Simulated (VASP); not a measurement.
# NaTaSe3 (Pm-3m) in VASP: single point with LDA

Aim: the single point of NaTaSe3 with LDA.

Everything below comes from runs of VASP 6.6.1. Logs are shortened: lines on timing, memory, paths and dates and some standing lists are left out, and cuts for length are marked.

### Step 1. Starting point

It takes space group Pm-3m (No. 221, cubic). The conventional cell has a = 5.240 Å, b = 5.240 Å, c = 5.240 Å, α = 90.00°, β = 90.00°, γ = 90.00°. Around Na (site symmetry m-3m) lie 12 Se at 3.71 Å. Ta (site symmetry m-3m) is surrounded by 6 Se at 2.62 Å. Se (site symmetry 4/mmm) has 2 Ta at 2.62 Å as nearest neighbours.

The cell was built by a generator and needn't be a form met in nature.

### Step 2. Single point, LDA

File INCAR:

```
ALGO     = Normal         # electronic algorithm
EDIFF    = 1E-7           # SCF threshold, eV
ENCUT    = 520            # plane-wave cutoff, eV
GGA      = CA             # functional
ISIF     = 2              # what is computed and relaxed
ISMEAR   = 0              # smearing method
LASPH    = True           # aspherical terms in the spheres
LCHARG   = False          # write CHGCAR
LREAL    = False          # projectors in reciprocal space
LWAVE    = False          # write WAVECAR
NBANDS   = 26             # bands
NELM     = 100            # most SCF steps
PREC     = Accurate       # precision mode
SIGMA    = 0.1            # smearing width, eV
```

File KPOINTS:

```
k-points
0
Gamma
  4 4 4
```

File POSCAR:

```
NaTaSe3
1.0
    5.2400000000      0.0000000000      0.0000000000
    0.0000000000      5.2400000000      0.0000000000
    0.0000000000      0.0000000000      5.2400000000
Na Ta Se
1 1 3
Direct
    0.0000000000      0.0000000000      0.0000000000
    0.5000000000      0.5000000000      0.5000000000
    0.5000000000      0.5000000000      0.0000000000
    0.5000000000      0.0000000000      0.5000000000
    0.0000000000      0.5000000000      0.5000000000
```

Potentials or basis: VASP PAW LDA potentials, release 64 (Na_pv, Ta_pv, Se).

On the command line:

```bash
$ cat potpaw_LDA.64/Na_pv/POTCAR potpaw_LDA.64/Ta_pv/POTCAR potpaw_LDA.64/Se/POTCAR > POTCAR
$ mpirun -np 1 vasp_std > vasp.out
```

OUTCAR:

```text
EDIFF = 1E-7
   ENCUT = 520
   GGA = CA
   ISIF = 2
   ISMEAR = 0
   LASPH = True
   LREAL = False
   NELM = 100
   PREC = Accurate

 ion  position               nearest neighbor table
   1  0.000  0.000  0.000-
   2  0.500  0.500  0.500-   3 2.62   4 2.62   5 2.62   3 2.62   4 2.62   5 2.62
   3  0.500  0.500  0.000-   2 2.62   2 2.62
   4  0.500  0.000  0.500-   2 2.62   2 2.62
   5  0.000  0.500  0.500-   2 2.62   2 2.62

  LATTYP: Found a simple cubic cell.
 ALAT       =     5.2400000000

  Lattice vectors:

 A1 = (   5.2400000000,   0.0000000000,   0.0000000000)
 A2 = (   0.0000000000,   5.2400000000,   0.0000000000)
 A3 = (   0.0000000000,   0.0000000000,   5.2400000000)

Analysis of symmetry for initial positions (statically):
=====================================================================
 Subroutine PRICEL returns:
 Original cell was already a primitive cell.

 Routine SETGRP: Setting up the symmetry group for a
 simple cubic supercell.

 Subroutine GETGRP returns: Found 48 space group operations
 (whereof 48 operations were pure point group operations)
 out of a pool of 48 trial point group operations.

The static configuration has the point symmetry O_h .

Analysis of symmetry for dynamics (positions and initial velocities):
=====================================================================
 Subroutine PRICEL returns:
 Original cell was already a primitive cell.

 Routine SETGRP: Setting up the symmetry group for a
 simple cubic supercell.

 Subroutine GETGRP returns: Found 48 space group operations
 (whereof 48 operations were pure point group operations)
 out of a pool of 48 trial point group operations.

The dynamic configuration has the point symmetry O_h .

 Subroutine INISYM returns: Found 48 space group operations
 (whereof 48 operations are pure point group operations),
 and found     1 'primitive' translations

----------------------------------------------------------------------------------------

                                     Primitive cell

  volume of cell :     143.8778

  direct lattice vectors                    reciprocal lattice vectors
     5.240000000  0.000000000  0.000000000     0.190839695  0.000000000  0.000000000
     0.000000000  5.240000000  0.000000000     0.000000000  0.190839695  0.000000000
     0.000000000  0.000000000  5.240000000     0.000000000  0.000000000  0.190839695

  length of vectors
     5.240000000  5.240000000  5.240000000     0.190839695  0.190839695  0.190839695

  position of ions in fractional coordinates (direct lattice)
     0.000000000  0.000000000  0.000000000
     0.500000000  0.500000000  0.500000000
     0.500000000  0.500000000  0.000000000
     0.500000000  0.000000000  0.500000000
     0.000000000  0.500000000  0.500000000

  ion indices of the primitive-cell ions
   primitive index   ion index
                 1           1
                 2           2
                 3           3
                 4           4
                 5           5

----------------------------------------------------------------------------------------

 KPOINTS: k-points

Automatic generation of k-mesh.
 Grid dimensions read from file:
 generate k-points for:    4    4    4

 Generating k-lattice:

  Cartesian coordinates                     Fractional coordinates (reciprocal lattice)
     0.047709924  0.000000000  0.000000000     0.250000000  0.000000000  0.000000000
     0.000000000  0.047709924  0.000000000     0.000000000  0.250000000  0.000000000
     0.000000000  0.000000000  0.047709924     0.000000000  0.000000000  0.250000000

  Length of vectors
     0.047709924  0.047709924  0.047709924

  Shift w.r.t. Gamma in fractional coordinates (k-lattice)
     0.000000000  0.000000000  0.000000000

 Subroutine IBZKPT returns following result:
 ===========================================

 Found     10 irreducible k-points:

 Following reciprocal coordinates:
            Coordinates               Weight
  0.000000  0.000000  0.000000      1.000000
  0.250000  0.000000  0.000000      6.000000
  0.500000  0.000000  0.000000      3.000000
  0.250000  0.250000  0.000000     12.000000
  0.500000  0.250000  0.000000     12.000000
  0.500000  0.500000  0.000000      3.000000
  0.250000  0.250000  0.250000      8.000000
  0.500000  0.250000  0.250000     12.000000
  0.500000  0.500000  0.250000      6.000000
  0.500000  0.500000  0.500000      1.000000
   k-points           NKPTS =     10   k-points in BZ     NKDIM =     10   number of bands    NBANDS=     26
   number of dos      NEDOS =    301   number of ions     NIONS =      5
   total plane-waves  NPLWV =  64000
   dimension x,y,z NGX =    40 NGY =   40 NGZ =   40
   dimension x,y,z NGXF=    80 NGYF=   80 NGZF=   80
   ions per type =               1   1   3
   NGX,Y,Z   is equivalent  to a cutoff of  12.69, 12.69, 12.69 a.u.
   NGXF,Y,Z  is equivalent  to a cutoff of  25.38, 25.38, 25.38 a.u.
 SYSTEM =  unknown system
   PREC   = accura    normal or accurate (medium, high low for compatibility)
   ISTART =      0    job   : 0-new  1-cont  2-samecut
   ICHARG =      2    charge: 1-file 2-atom 10-const
   ISPIN  =      1    spin polarized calculation?
   LNONCOLLINEAR =      F non collinear calculations
   LSORBIT =      F    spin-orbit coupling
   LASPH  =      T    aspherical Exc in radial PAW
   ENCUT  =  520.0 eV  38.22 Ry    6.18 a.u.   9.74  9.74  9.74*2*pi/ulx,y,z
   NELM   =    100;   NELMIN=  2; NELMDL= -5     # of ELM steps
   EDIFF  = 0.1E-06   stopping-criterion for ELM
   LREAL  =      F    real-space projection
   EDIFFG = 0.1E-05   stopping-criterion for IOM
   NSW    =      0    number of steps for IOM
   IBRION =     -1    ionic relax: 0-MD 1-quasi-New 2-CG
   NFREE  =      0    steps in history (QN), initial steepest desc. (CG)
   ISIF   =      2    stress and relaxation
   ISYM   =      2    0-nonsym 1-usesym 2-fastsym
   POTIM  = 0.5000    time-step for ionic-motion
   TEBEG  =    0.0;   TEEND  =   0.0 temperature during run
   PSTRESS=    0.0 pullay stress
   NELECT =      36.0000    total number of electrons
   NUPDOWN=      -1.0000    fix difference up-down
   EMIN   =  10.00;   EMAX   =-10.00  energy-range for DOS
   EFERMI =   0.00;   METHOD = LEGACY
   ISMEAR =     0;   SIGMA  =   0.10  broadening in eV -4-tet -1-fermi 0-gaus
   EFERMI_NEDOS =   21; number of points for ismear=-14 and -15
   IALGO  =     38    algorithm
   IMIX   =      4    mixing-type and parameters
     AMIX     =   0.40;   BMIX     =  1.00
     AMIX_MAG =   1.60;   BMIX_MAG =  1.00
  volume/ion in A,a.u.               =      28.78       194.19
  Fermi-wavevector in a.u.,A,eV,Ry     =   1.031599  1.949440 14.479281  1.064197
  Thomas-Fermi vector in A             =   2.165755
   LORBIT       =      0    0 simple, 1 ext, 2 COOP (PROOUT), +10 PAW based schemes
   GGA     = CA    functional components
   LHFCALC =     F    Hartree Fock is set to
   AEXX    =    0.0000 exact exchange contribution
   IVDW    =     0    specifies the selected vdW correction
   LEPSILON=     F    determine dielectric tensor
   LRPA    =     F    only Hartree local field effects (RPA)
 non-spin polarized calculation
 Gauss-broadening in eV      SIGMA  =   0.10
  energy-cutoff  :      520.00
  volume of cell :      143.88
 maximum number of plane-waves:      3912
 NGX is ok and might be reduce to    40
   NGX = 19   NGY = 19   NGZ = 19

 number of electron      36.0000012 magnetization

 Free energy of the ion-electron system (eV)
  ---------------------------------------------------
  ext. energy  EPLUGINS =         0.00000000
  ---------------------------------------------------
  free energy    TOTEN  =       -29.19877046 eV

  energy without entropy =      -29.19875651  energy(sigma->0) =      -29.19876348

 E-fermi :   1.6459     XC(G=0):  -8.7724

 val. band max:        1.3753336372   @ k =   0.5000   0.2500   0.2500
 cond. band min:       1.9061112171   @ k =   0.5000   0.5000   0.0000
 fundamental gap:      0.5307775799
 Fermi energy:         1.6459106033

 k-point     1 :       0.0000    0.0000    0.0000
  band No.  band energies     occupation
      1     -33.8769      2.00000
      2     -33.8769      2.00000
      3     -33.8769      2.00000
      4     -22.7360      2.00000
      5     -22.7360      2.00000
      6     -22.7360      2.00000
[... 18 lines left out ...]
     25       4.3763      0.00000
     26       7.1272      0.00000

 k-point     2 :       0.2500    0.0000    0.0000
  band No.  band energies     occupation
      1     -33.8775      2.00000
      2     -33.8768      2.00000
      3     -33.8768      2.00000
      4     -22.7362      2.00000
      5     -22.7360      2.00000
      6     -22.7360      2.00000
[... 18 lines left out ...]
     25       6.3912      0.00000
     26       7.1944      0.00000

 k-point     3 :       0.5000    0.0000    0.0000
  band No.  band energies     occupation
      1     -33.8781      2.00000
      2     -33.8768      2.00000
      3     -33.8768      2.00000
      4     -22.7363      2.00000
      5     -22.7360      2.00000
      6     -22.7360      2.00000
[... 18 lines left out ...]
     25       5.8807      0.00000
     26       8.3457      0.00000

 k-point     4 :       0.2500    0.2500    0.0000
  band No.  band energies     occupation
      1     -33.8774      2.00000
      2     -33.8774      2.00000
      3     -33.8768      2.00000
      4     -22.7361      2.00000
      5     -22.7361      2.00000
      6     -22.7360      2.00000
[... 18 lines left out ...]
     25       7.0418      0.00000
     26       7.5129      0.00000
[... 90 lines left out ...]
      1     -33.8780      2.00000
      2     -33.8773      2.00000
      3     -33.8773      2.00000
      4     -22.7363      2.00000
      5     -22.7361      2.00000
      6     -22.7361      2.00000
[... 18 lines left out ...]
     25       7.3994      0.00000
     26       7.7522      0.00000

 k-point     9 :       0.5000    0.5000    0.2500
  band No.  band energies     occupation
      1     -33.8779      2.00000
      2     -33.8779      2.00000
      3     -33.8772      2.00000
      4     -22.7362      2.00000
      5     -22.7362      2.00000
      6     -22.7361      2.00000
[... 18 lines left out ...]
     25       7.8873      0.00000
     26       8.6650      0.00000

 k-point    10 :       0.5000    0.5000    0.5000
  band No.  band energies     occupation
      1     -33.8778      2.00000
      2     -33.8778      2.00000
      3     -33.8778      2.00000
      4     -22.7362      2.00000
      5     -22.7362      2.00000
      6     -22.7362      2.00000
[... 18 lines left out ...]
     25       7.1841      0.00000
     26       8.5750      0.00000

------------------------ aborting loop because EDIFF is reached ----------------------------------------

  FORCE on cell =-STRESS in cart. coord.  units (eV):
  Direction    XX          YY          ZZ          XY          YZ          ZX
  --------------------------------------------------------------------------------------
  -------------------------------------------------------------------------------------
  Total       -7.7106131     -7.7106131     -7.7106131      0.0000000      0.0000000      0.0000000
  in kB      -85.8629159    -85.8629159    -85.8629159      0.0000000      0.0000000      0.0000000
  external PRESSURE =     -85.8629159 kB  Pullay stress =       0.0000000 kB

 VOLUME and BASIS-vectors are now :
 -----------------------------------------------------------------------------
  energy-cutoff  :      520.00
  volume of cell :      143.88
      direct lattice vectors                 reciprocal lattice vectors
     5.240000000  0.000000000  0.000000000     0.190839695  0.000000000  0.000000000
     0.000000000  5.240000000  0.000000000     0.000000000  0.190839695  0.000000000
     0.000000000  0.000000000  5.240000000     0.000000000  0.000000000  0.190839695

 POSITION                                       TOTAL-FORCE (eV/Angst)
 -----------------------------------------------------------------------------------
      0.00000      0.00000      0.00000         0.000000      0.000000      0.000000
      2.62000      2.62000      2.62000         0.000000      0.000000      0.000000
      2.62000      2.62000      0.00000         0.000000      0.000000      0.000000
      2.62000      0.00000      2.62000         0.000000      0.000000      0.000000
      0.00000      2.62000      2.62000         0.000000      0.000000      0.000000
 -----------------------------------------------------------------------------------
    total drift:                                0.000000     -0.000000     -0.000000

  FREE ENERGIE OF THE ION-ELECTRON SYSTEM (eV)
  ---------------------------------------------------
  free  energy   TOTEN  =       -29.1987704565 eV

  energy  without entropy=      -29.1987565076  energy(sigma->0) =      -29.19876348
```

It took 29 s on 1 thread of Intel Xeon Platinum 8375C at 2.90GHz (Ice Lake), shared host; peak memory 0.21 GiB.

Results:

```yaml
Free_energy: -29.1988 eV
Pressure: -8.6 GPa
Band_gap_on_the_k_mesh: none (metal or under the smearing width)
```
